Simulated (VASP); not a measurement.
# NiS2 (R3m) in VASP: a series of runs

The runs below take NiS2 through single point, with r2SCAN.

Everything below comes from runs of VASP 6.6.1. Logs are shortened: lines on timing, memory, paths and dates and some standing lists are left out, and cuts for length are marked.

## 1. The cell of the first run

The structure is trigonal, space group R3m (No. 160). Conventional cell: a = 3.451 Å, b = 3.451 Å, c = 14.752 Å, α = 90.00°, β = 90.00°, γ = 120.00°. Ni (site symmetry 3m) has 6 S at 2.27 Å within 3.0 Å. S (site symmetry 3m) has 1 S at 2.18 Å and 3 Ni at 2.27 Å within 2.9 Å. Within 2.9 Å of S (site symmetry 3m) lie 1 S at 2.18 Å and 3 Ni at 2.27 Å.

## 2. Single point, r2SCAN

POSCAR reads:

```
NiS2
1.0
    1.7255316935      0.9962361877      4.9172994827
   -1.7255316935      0.9962361877      4.9172994827
    0.0000000000     -1.9924723755      4.9172994827
Ni S
1 2
Direct
   -0.0000314065     -0.0000314065     -0.0000314065
    0.4072587170      0.4072587170      0.4072587170
    0.2594393562      0.2594393562      0.2594393562
```

INCAR.step1 reads:

```
ALGO = Normal ; EDIFF = 1E-5
ENCUT = 650 ; GGA = PE
GGA_COMPAT = F ; ISMEAR = -1
LASPH = T ; LCHARG = F
LREAL = F ; LWAVE = T
NBANDS = 22 ; NELM = 120
PREC = Accurate ; SIGMA = 0.02
```

INCAR.step2 reads:

```
ALGO = Normal ; EDIFF = 1E-6
ENCUT = 650 ; GGA_COMPAT = F
ISIF = 2 ; ISMEAR = -1
ISTART = 1 ; LASPH = T
LCHARG = F ; LMIXTAU = T
LREAL = F ; LWAVE = F
METAGGA = R2SCAN ; NBANDS = 22
NELM = 120 ; PREC = Accurate
SIGMA = 0.02
```

KPOINTS reads:

```
k-points
0
Gamma
  6 6 6
```

Potentials or basis: VASP PAW PBE potentials, release 64 (Ni_sv_GW, S).

Command:

```sh
$ cat potpaw_PBE.64/Ni_sv_GW/POTCAR potpaw_PBE.64/S/POTCAR > POTCAR
$ cp INCAR.step1 INCAR
$ mpirun -np 1 vasp_std > vasp.out
$ cp INCAR.step2 INCAR
$ mpirun -np 1 vasp_std > vasp.out
```

OUTCAR:

```text
EDIFF = 1E-6
   ENCUT = 650
   ISIF = 2
   ISMEAR = -1
   ISTART = 1
   LASPH = T
   LREAL = F
   METAGGA = R2SCAN
   NELM = 120
   PREC = Accurate

 ion  position               nearest neighbor table
   1  1.000  1.000  1.000-   3 2.27   3 2.27   3 2.27   2 2.27   2 2.27   2 2.27
   2  0.407  0.407  0.407-   3 2.18   1 2.27   1 2.27   1 2.27
   3  0.259  0.259  0.259-   2 2.18   1 2.27   1 2.27   1 2.27

  LATTYP: Found a trigonal (rhomboedric) cell.
 ALAT       =     5.3056366601
 COS(alpha) =     0.7884559250

  Lattice vectors:

 A1 = (   1.7255316935,   0.9962361877,   4.9172994827)
 A2 = (  -1.7255316935,   0.9962361877,   4.9172994827)
 A3 = (   0.0000000000,  -1.9924723755,   4.9172994827)

Analysis of symmetry for initial positions (statically):
=====================================================================
 Subroutine PRICEL returns:
 Original cell was already a primitive cell.

 Routine SETGRP: Setting up the symmetry group for a
 trigonal (rhombohedral) supercell.

 Subroutine GETGRP returns: Found  6 space group operations
 (whereof  6 operations were pure point group operations)
 out of a pool of 12 trial point group operations.

The static configuration has the point symmetry C_3v.

Analysis of symmetry for dynamics (positions and initial velocities):
=====================================================================
 Subroutine PRICEL returns:
 Original cell was already a primitive cell.

 Routine SETGRP: Setting up the symmetry group for a
 trigonal (rhombohedral) supercell.

 Subroutine GETGRP returns: Found  6 space group operations
 (whereof  6 operations were pure point group operations)
 out of a pool of 12 trial point group operations.

The dynamic configuration has the point symmetry C_3v.

 Subroutine INISYM returns: Found  6 space group operations
 (whereof  6 operations are pure point group operations),
 and found     1 'primitive' translations

----------------------------------------------------------------------------------------

                                     Primitive cell

  volume of cell :      50.7181

  direct lattice vectors                    reciprocal lattice vectors
     1.725531694  0.996236188  4.917299483     0.289765759  0.167296339  0.067787885
    -1.725531694  0.996236188  4.917299483    -0.289765759  0.167296339  0.067787885
[... 85 lines left out ...]
   ENCUT  =  650.0 eV  47.77 Ry    6.91 a.u.  11.03 11.03 11.03*2*pi/ulx,y,z
   NELM   =    120;   NELMIN=  2; NELMDL=  0     # of ELM steps
   EDIFF  = 0.1E-05   stopping-criterion for ELM
   LREAL  =      F    real-space projection
   EDIFFG = 0.1E-04   stopping-criterion for IOM
   NSW    =      0    number of steps for IOM
   IBRION =     -1    ionic relax: 0-MD 1-quasi-New 2-CG
   NFREE  =      0    steps in history (QN), initial steepest desc. (CG)
   ISIF   =      2    stress and relaxation
   ISYM   =      2    0-nonsym 1-usesym 2-fastsym
   POTIM  = 0.5000    time-step for ionic-motion
   TEBEG  =    0.0;   TEEND  =   0.0 temperature during run
   PSTRESS=    0.0 pullay stress
   NELECT =      30.0000    total number of electrons
   NUPDOWN=      -1.0000    fix difference up-down
   EMIN   =  10.00;   EMAX   =-10.00  energy-range for DOS
   EFERMI =   0.00;   METHOD = LEGACY
   ISMEAR =    -1;   SIGMA  =   0.02  broadening in eV -4-tet -1-fermi 0-gaus
   EFERMI_NEDOS =   21; number of points for ismear=-14 and -15
   IALGO  =     38    algorithm
   IMIX   =      4    mixing-type and parameters
     AMIX     =   0.40;   BMIX     =  1.00
     AMIX_MAG =   1.60;   BMIX_MAG =  1.00
  volume/ion in A,a.u.               =      16.91       114.09
  Fermi-wavevector in a.u.,A,eV,Ry     =   1.374235  2.596927 25.694882  1.888521
  Thomas-Fermi vector in A             =   2.499679
   LORBIT       =      0    0 simple, 1 ext, 2 COOP (PROOUT), +10 PAW based schemes
   METAGGA = R2SCAN    functional components
   LHFCALC =     F    Hartree Fock is set to
   AEXX    =    0.0000 exact exchange contribution
   IVDW    =     0    specifies the selected vdW correction
   LEPSILON=     F    determine dielectric tensor
   LRPA    =     F    only Hartree local field effects (RPA)
 non-spin polarized calculation
  energy-cutoff  :      650.00
  volume of cell :       50.72
 maximum number of plane-waves:      1928
 NGX is ok and might be reduce to    48
   NGX = 23   NGY = 23   NGZ = 23

 number of electron      29.9999995 magnetization

 Free energy of the ion-electron system (eV)
  ---------------------------------------------------
  ext. energy  EPLUGINS =         0.00000000
  ---------------------------------------------------
  free energy    TOTEN  =       -29.32327171 eV

  energy without entropy =      -29.32097077  energy(sigma->0) =      -29.32212124

 E-fermi :   6.2516     XC(G=0): -11.1056

 val. band max:        6.2372324148   @ k =   0.1667   0.1667   0.1667
 cond. band min:       6.2753541216   @ k =  -0.3333   0.3333   0.0000
 fundamental gap:      0.0381217069
 Fermi energy:         6.2515941797

 k-point     1 :       0.0000    0.0000    0.0000
  band No.  band energies     occupation
      1    -101.3358      2.00000
      2     -60.6518      2.00000
      3     -60.1032      2.00000
      4     -60.1032      2.00000
      5     -11.7196      2.00000
      6      -6.8734      2.00000
[... 589 lines left out ...]
     21      15.1471      0.00000
     22      15.5203      0.00000

 [... further k-points ...]

------------------------ aborting loop because EDIFF is reached ----------------------------------------

  FORCE on cell =-STRESS in cart. coord.  units (eV):
  Direction    XX          YY          ZZ          XY          YZ          ZX
  --------------------------------------------------------------------------------------
  -------------------------------------------------------------------------------------
  Total        0.0922514      0.0922514     -0.0923667      0.0000000      0.0000000      0.0000000
  in kB        2.9142059      2.9142059     -2.9178484      0.0000000      0.0000000      0.0000000
  external PRESSURE =       0.9701878 kB  Pullay stress =       0.0000000 kB

 VOLUME and BASIS-vectors are now :
 -----------------------------------------------------------------------------
  energy-cutoff  :      650.00
  volume of cell :       50.72
      direct lattice vectors                 reciprocal lattice vectors
     1.725531694  0.996236188  4.917299483     0.289765759  0.167296339  0.067787885
    -1.725531694  0.996236188  4.917299483    -0.289765759  0.167296339  0.067787885
     0.000000000 -1.992472376  4.917299483     0.000000000 -0.334592677  0.067787885

 POSITION                                       TOTAL-FORCE (eV/Angst)
 -----------------------------------------------------------------------------------
      0.00000     -0.00000     14.75144         0.000000     -0.000000      0.001770
      0.00000     -0.00000      6.00784         0.000000      0.000000     -0.150599
      0.00000     -0.00000      3.82722         0.000000     -0.000000      0.148829
 -----------------------------------------------------------------------------------
    total drift:                               -0.000000      0.000000      0.000804

  FREE ENERGIE OF THE ION-ELECTRON SYSTEM (eV)
  ---------------------------------------------------
  free  energy   TOTEN  =       -29.3232717136 eV

  energy  without entropy=      -29.3209707690  energy(sigma->0) =      -29.32212124
```

OSZICAR.step1:

```text
N       E                     dE             d eps       ncg     rms          rms(c)
DAV:   1     0.286867133617E+03    0.28687E+03   -0.18008E+04  2254   0.359E+03
DAV:   2     0.150540777687E+01   -0.28536E+03   -0.27114E+03  2290   0.890E+02
DAV:   3    -0.214624820381E+02   -0.22968E+02   -0.22568E+02  2338   0.227E+02
DAV:   4    -0.222749271797E+02   -0.81245E+00   -0.81037E+00  1960   0.339E+01
DAV:   5    -0.223169355326E+02   -0.42008E-01   -0.41923E-01  2060   0.644E+00    0.324E+01
DAV:   6    -0.479508994081E+02   -0.25634E+02   -0.37008E+02  1976   0.986E+02    0.396E+01
DAV:   7    -0.171049860102E+02    0.30846E+02   -0.70599E+01  2280   0.646E+02    0.183E+01
DAV:   8    -0.149040456805E+02    0.22009E+01   -0.11672E+01  2426   0.207E+02    0.471E+00
DAV:   9    -0.149326239861E+02   -0.28578E-01   -0.93476E-01  2128   0.115E+01    0.337E+00
DAV:  10    -0.148779522789E+02    0.54672E-01   -0.52304E-01  2592   0.363E+01    0.182E+00
DAV:  11    -0.148708820703E+02    0.70702E-02   -0.67144E-02  2336   0.114E+01    0.610E-01
DAV:  12    -0.148702888100E+02    0.59326E-03   -0.30034E-03  2210   0.108E+00    0.337E-01
DAV:  13    -0.148704780676E+02   -0.18926E-03   -0.62201E-04  2282   0.678E-01    0.295E-01
DAV:  14    -0.148698331287E+02    0.64494E-03   -0.14457E-03  2390   0.178E+00    0.893E-02
DAV:  15    -0.148697860011E+02    0.47128E-04   -0.35812E-04  1988   0.824E-01    0.198E-02
DAV:  16    -0.148697855807E+02    0.42046E-06   -0.21119E-05  1100   0.191E-01
   1 F= -.14869786E+02 E0= -.14868154E+02  d E =-.326306E-02
```

Run time: 9.9 min. Hardware: 1 thread of AMD EPYC 7R43 (Zen 3), shared host; peak memory 0.36 GiB.

Results:

* Free energy: -29.3233 eV
* Pressure: 0.1 GPa
* Largest force: 0.151 eV/Å
* Band gap on the k mesh: zero (bands 15 and 16 overlap by 0.27 eV)

Forces on the atoms (eV/Å):
```
Ni   0.000  0.000  0.002
S    0.000  0.000 -0.151
S    0.000  0.000  0.149
```

Levels at points of the mesh, in eV from the Fermi level:
```tsv
k point	band 12	band 13	band 14	band 15	band 16	band 17	band 18	band 19
(0.00, 0.00, 0.00)	-2.22	0.04	0.04	0.13	0.13	2.13	3.21	7.03
(0.50, 0.00, 0.00)	-2.86	-2.21	-1.84	-1.78	0.43	2.07	4.47	5.09
(0.50, 0.50, 0.00)	-2.86	-2.24	-2.09	-1.87	1.02	1.42	3.96	7.20
(0.50, 0.50, 0.50)	-1.90	-0.87	-0.09	-0.09	0.40	0.40	2.88	6.77
```

Caveat: the PAW data sets were made with another functional, which shifts forces and pressure a little; the run has no spin polarisation. Spin polarisation is off, so any magnetic state and its effect on volume and gap are missing.

## 3. Single point, r2SCAN

POSCAR is that of step 2.

INCAR.step1 is that of step 2.

INCAR.step2 is that of step 2.

KPOINTS is that of step 2.

Potentials or basis: VASP PAW PBE potentials, release 64 (Ni_sv_GW, S).

Command:

```sh
$ cat potpaw_PBE.64/Ni_sv_GW/POTCAR potpaw_PBE.64/S/POTCAR > POTCAR
$ cp INCAR.step1 INCAR
$ mpirun -np 1 vasp_std > vasp.out
$ cp INCAR.step2 INCAR
$ mpirun -np 1 vasp_std > vasp.out
```

Run time: 7.1 min. Hardware: 1 thread of Intel Xeon Platinum 8259CL at 2.50GHz (Skylake/Cascade Lake), shared host; peak memory 0.39 GiB.

Results (log left out):

```yaml
Free_energy: -29.3233 eV
Pressure: 0.1 GPa
Largest_force: 0.151 eV/Å
Band_gap_on_the_k_mesh: zero (bands 15 and 16 overlap by 0.27 eV)
```

Forces on the atoms (eV/Å):
```
Ni   0.000  0.000  0.002
S    0.000  0.000 -0.151
S    0.000  0.000  0.149
```

Stress tensor (GPa, compression positive):
```
 0.29  0.00  0.00
 0.00  0.29  0.00
 0.00  0.00 -0.29
```

Levels at points of the mesh, in eV from the Fermi level:
| k point | band 11 | band 12 | band 13 | band 14 | band 15 | band 16 | band 17 | band 18 | band 19 | band 20 |
| --- | --- | --- | --- | --- | --- | --- | --- | --- | --- | --- |
| (0.00, 0.00, 0.00) | -3.66 | -2.22 | 0.04 | 0.04 | 0.13 | 0.13 | 2.13 | 3.21 | 7.03 | 7.03 |
| (0.50, 0.00, 0.00) | -4.52 | -2.86 | -2.21 | -1.84 | -1.78 | 0.43 | 2.07 | 4.47 | 5.09 | 7.06 |
| (0.50, 0.50, 0.00) | -4.30 | -2.86 | -2.24 | -2.09 | -1.87 | 1.02 | 1.42 | 3.96 | 7.20 | 7.81 |
| (0.50, 0.50, 0.50) | -3.60 | -1.90 | -0.87 | -0.09 | -0.09 | 0.40 | 0.40 | 2.88 | 6.77 | 6.77 |

Caveat: the PAW data sets were made with another functional, which shifts forces and pressure a little; the run has no spin polarisation. With open d or f shells a metallic result of r2SCAN can be an artefact of self-interaction; +U or a hybrid may open a gap.

## 4. Single point, r2SCAN

POSCAR is that of step 3.

INCAR.step1 reads:

```
SYSTEM = NiS2
ALGO = Normal
EDIFF = 1E-5
ENCUT = 650
GGA = PE
GGA_COMPAT = .False.
ISMEAR = -1
ISYM = 0
LASPH = .True.
LCHARG = .False.
LREAL = .False.
LWAVE = .True.
NBANDS = 22
NELM = 120
PREC = Accurate
SIGMA = 0.02
```

INCAR.step2 reads:

```
SYSTEM = NiS2
ALGO = Normal
EDIFF = 1E-6
ENCUT = 650
GGA_COMPAT = .False.
ISIF = 2
ISMEAR = -1
ISTART = 1
ISYM = 0
LASPH = .True.
LCHARG = .False.
LMIXTAU = .True.
LREAL = .False.
LWAVE = .False.
METAGGA = R2SCAN
NBANDS = 22
NELM = 120
PREC = Accurate
SIGMA = 0.02
```

KPOINTS reads:

```
k-points
0
Gamma
  6 6 6
  0 0 0
```

Command:

```sh
$ cat potpaw_PBE.64/Ni_sv_GW/POTCAR potpaw_PBE.64/S/POTCAR > POTCAR
$ cp INCAR.step1 INCAR
$ mpirun -np 1 vasp_std > vasp.out
$ cp INCAR.step2 INCAR
$ mpirun -np 1 vasp_std > vasp.out
```

It took 12 min on 1 thread of Intel Xeon 6975P-C (Granite Rapids), shared host; peak memory 0.49 GiB.

The run converged. Its results:

```
Free energy            : -29.3233 eV
Pressure               : 0.1 GPa
Largest force          : 0.151 eV/Å
Band gap on the k mesh : zero (bands 15 and 16 overlap by 0.27 eV)
```

Forces in eV/Å, atoms in the order of the input:
```
Ni   0.000  0.000  0.002
S    0.000  0.000 -0.151
S    0.000  0.000  0.149
```

Stress tensor (GPa, compression positive):
```
 0.29  0.00  0.00
 0.00  0.29  0.00
 0.00  0.00 -0.29
```

Levels at points of the mesh, in eV from the Fermi level:
```csv
k point,band 11,band 12,band 13,band 14,band 15,band 16,band 17,band 18,band 19,band 20
"(0.00, 0.00, 0.00)",-3.66,-2.22,0.04,0.04,0.13,0.13,2.13,3.21,7.03,7.03
"(0.50, 0.00, 0.00)",-4.52,-2.86,-2.21,-1.84,-1.78,0.43,2.07,4.47,5.09,7.06
"(0.00, 0.50, 0.00)",-4.52,-2.86,-2.21,-1.84,-1.78,0.43,2.07,4.47,5.09,7.06
"(0.00, 0.00, 0.50)",-4.52,-2.86,-2.21,-1.84,-1.78,0.43,2.07,4.47,5.09,7.06
"(0.50, 0.50, 0.00)",-4.30,-2.86,-2.24,-2.09,-1.87,1.02,1.42,3.96,7.20,7.81
"(0.50, 0.00, 0.50)",-4.30,-2.86,-2.24,-2.09,-1.87,1.02,1.42,3.96,7.20,7.81
"(0.00, 0.50, 0.50)",-4.30,-2.86,-2.24,-2.09,-1.87,1.02,1.42,3.96,7.20,7.81
"(0.50, 0.50, 0.50)",-3.60,-1.90,-0.87,-0.09,-0.09,0.40,0.40,2.88,6.77,6.77
```

Caveat: the PAW data sets were made with another functional, which shifts forces and pressure a little; the run has no spin polarisation.
